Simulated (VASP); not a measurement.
Computed with PBE GGA with D3 dispersion (zero damping), VASP's PBE PAW potentials (set 64) (plane waves; VASP).

The input files of a VASP run:

INCAR:
```
ALGO = Normal
EDIFF = 1E-7
ENCUT = 520
GGA = PE
ISIF = 2
ISMEAR = -5
IVDW = 11
LASPH = .TRUE.
LCHARG = .TRUE.
LEFG = .TRUE.
LMAXMIX = 6
LORBIT = 11
LREAL = .FALSE.
LWAVE = .FALSE.
NEDOS = 601
NELM = 100
PREC = Accurate
SYSTEM = HfO2
```

### POSCAR
```
HfO2
1.0
  0.0000000000   2.5249000414   2.5249000414
  2.5249000414   0.0000000000   2.5249000414
  2.5249000414   2.5249000414   0.0000000000
Hf O
1 2
direct
  0.0000000000   0.0000000000   0.0000000000
  0.2500000000   0.2500000000   0.2500000000
  0.7500000000   0.7500000000   0.7500000000
```

KPOINTS:
```
Automatic mesh
0
Gamma
9 9 9
0 0 0
```

POTCAR, in this order: Hf_pv O (PBE.64 set). Program: vasp_std.

The run wrote:

### OUTCAR
```
 ion  position               nearest neighbor table
   1  0.000  0.000  0.000-   3 2.19   3 2.19   3 2.19   2 2.19   2 2.19   2 2.19   3 2.19   2 2.19
  LATTYP: Found a face centered cubic cell.
 ALAT       =     5.0498000828
 Subroutine PRICEL returns:
 Original cell was already a primitive cell.
 Subroutine GETGRP returns: Found 48 space group operations
The static configuration has the point symmetry O_h .
The dynamic configuration has the point symmetry O_h .
 Subroutine INISYM returns: Found 48 space group operations
 Subroutine IBZKPT returns following result:
 Found     35 irreducible k-points:

 Following reciprocal coordinates:
            Coordinates               Weight
  0.000000  0.000000  0.000000      1.000000
  0.111111  0.000000  0.000000      8.000000
  0.222222  0.000000  0.000000      8.000000
  0.333333  0.000000  0.000000      8.000000
  0.444444  0.000000  0.000000      8.000000
  0.111111  0.111111  0.000000      6.000000
  0.222222  0.111111  0.000000     24.000000
  0.333333  0.111111  0.000000     24.000000
  0.444444  0.111111  0.000000     24.000000
 -0.444444  0.111111  0.000000     24.000000
...
```

OSZICAR:
```
       N       E                     dE             d eps       ncg     rms          rms(c)
DAV:   1     0.100441632166E+03    0.10044E+03   -0.12966E+04  1050   0.145E+03
DAV:   2    -0.324408592953E+02   -0.13288E+03   -0.13129E+03  1316   0.324E+02
DAV:   3    -0.359804803700E+02   -0.35396E+01   -0.35367E+01  1379   0.526E+01
DAV:   4    -0.359984517168E+02   -0.17971E-01   -0.17970E-01  1337   0.408E+00
DAV:   5    -0.359986170510E+02   -0.16533E-03   -0.16533E-03  1358   0.345E-01    0.495E+01
DAV:   6    -0.303670149745E+02    0.56316E+01   -0.29774E+01  1176   0.389E+01    0.439E+01
DAV:   7    -0.302763187699E+02    0.90696E-01   -0.74775E-01  1309   0.810E+00    0.293E+01
DAV:   8    -0.302532816717E+02    0.23037E-01   -0.21177E-01  1351   0.489E+00    0.579E+00
DAV:   9    -0.302429599241E+02    0.10322E-01   -0.41004E-02  1281   0.183E+00    0.166E+00
DAV:  10    -0.302430210183E+02   -0.61094E-04   -0.44253E-03  1370   0.528E-01    0.304E-01
DAV:  11    -0.302429924464E+02    0.28572E-04   -0.28890E-04  1183   0.144E-01    0.215E-01
DAV:  12    -0.302430029166E+02   -0.10470E-04   -0.52694E-05  1394   0.550E-02    0.564E-02
DAV:  13    -0.302430038885E+02   -0.97190E-06   -0.20028E-06  1332   0.116E-02    0.151E-02
DAV:  14    -0.302430040602E+02   -0.17176E-06   -0.50339E-07  1239   0.555E-03    0.129E-03
DAV:  15    -0.302430040540E+02    0.62785E-08   -0.28805E-08   847   0.151E-03
   1 F= -.30803713E+02 E0= -.30803713E+02  d E =0.000000E+00
```

File OUTCAR:
```
------------------------ aborting loop because EDIFF is reached ----------------------------------------
 Edisp (eV)   -0.56071
  FORCE on cell =-STRESS in cart. coord.  units (eV):
  Direction    XX          YY          ZZ          XY          YZ          ZX
  --------------------------------------------------------------------------------------
  Total      -0.00333    -0.00333    -0.00333    -0.00000     0.00000    -0.00000
  in kB      -0.16568    -0.16568    -0.16568    -0.00000     0.00000    -0.00000
  external pressure =       -0.17 kB  Pullay stress =        0.00 kB
  volume of cell :       32.19
      direct lattice vectors                 reciprocal lattice vectors
     0.000000000  2.524900041  2.524900041    -0.198027641  0.198027641  0.198027641
     2.524900041  0.000000000  2.524900041     0.198027641 -0.198027641  0.198027641
     2.524900041  2.524900041  0.000000000     0.198027641  0.198027641 -0.198027641
 POSITION                                       TOTAL-FORCE (eV/Angst)
 -----------------------------------------------------------------------------------
      0.00000      0.00000      0.00000         0.000000      0.000000      0.000000
      1.26245      1.26245      1.26245        -0.000000     -0.000000      0.000000
      3.78735      3.78735      3.78735        -0.000000      0.000000     -0.000000
 -----------------------------------------------------------------------------------
    total drift:                                0.000000      0.000000      0.000000
  FREE ENERGIE OF THE ION-ELECTRON SYSTEM (eV)
  ---------------------------------------------------
  free  energy   TOTEN  =       -30.8037130938 eV

  energy  without entropy=      -30.8037130938  energy(sigma->0) =      -30.80371309

 total charge

# of ion       s       p       d       tot
------------------------------------------
    1        0.296   6.588   1.383   8.267
    2        1.562   3.561   0.000   5.123
    3        1.562   3.561   0.000   5.123
--------------------------------------------------
tot          3.420  13.711   1.383  18.513

 Electric field gradients after diagonalization (V/A^2)
 (convention: |V_zz| > |V_xx| > |V_yy|)
----------------------------------------------------------------------
 ion       V_xx      V_yy      V_zz     asymmetry (V_yy - V_xx)/ V_zz
----------------------------------------------------------------------
   1      -0.000    -0.000     0.001       0.000
   2       0.002     0.002    -0.004       0.000
   3       0.002     0.002    -0.004       0.000
```
(Selected blocks of OUTCAR.)

### OUTCAR
```
 val. band max:        4.3298480259   @ k =  -0.4444   0.4444   0.0000

 cond. band min:       8.2769446942   @ k =   0.4444   0.4444   0.0000


 Fermi energy:         4.3316167358

 k-point     1 :       0.0000    0.0000    0.0000
  band No.  band energies     occupation
      1     -25.2495      2.00000
      2     -25.2495      2.00000
      3     -25.2495      2.00000
      4     -14.4254      2.00000
      5     -11.3318      2.00000
      6      -1.0341      2.00000
      7      -1.0341      2.00000
      8      -1.0341      2.00000
      9       3.7696      2.00000
     10       3.7696      2.00000
     11       3.7696      2.00000
     12       8.2922      0.00000
     13       8.2922      0.00000
     14      10.3154      0.00000
     15      14.9567      0.00000

 k-point     2 :       0.1111    0.0000    0.0000
  band No.  band energies     occupation
      1     -25.3068      2.00000
      2     -25.2556      2.00000
      3     -25.2556      2.00000
      4     -14.2538      2.00000
      5     -11.4727      2.00000
      6      -0.9123      2.00000
      7      -0.9123      2.00000
      8      -0.6940      2.00000
      9       3.3984      2.00000
     10       3.5353      2.00000
     11       3.5353      2.00000
     12       8.5344      0.00000
     13       8.5344      0.00000
     14      10.8152      0.00000
     15      14.3680      0.00000

 k-point     3 :       0.2222    0.0000    0.0000
  band No.  band energies     occupation
      1     -25.4471      2.00000
      2     -25.2712      2.00000
      3     -25.2712      2.00000
      4     -13.8260      2.00000
      5     -11.7802      2.00000
      6      -0.5975      2.00000
      7      -0.5975      2.00000
      8       0.1408      2.00000
      9       2.6091      2.00000
     10       3.0671      2.00000
     11       3.0671      2.00000
     12       8.9556      0.00000
     13       8.9556      0.00000
     14      11.5231      0.00000
     15      13.6862      0.00000
...
```

Unless said otherwise, spin-orbit coupling is left out, though it shifts the bands of the heavy elements here.

The compound is HfO2 in the fluorite structure, the high-temperature cubic form, which is unstable at 0 K; the monoclinic form is the stable one. It was relaxed first. The band edges printed are the extremes on the 9×9×9 mesh, which misses the zone-boundary point X close to both of them, so the gap read from them is too wide and their differing k-points don't show that it is indirect. The electric field gradients are zero by symmetry at all sites; the small values printed are numerical noise.
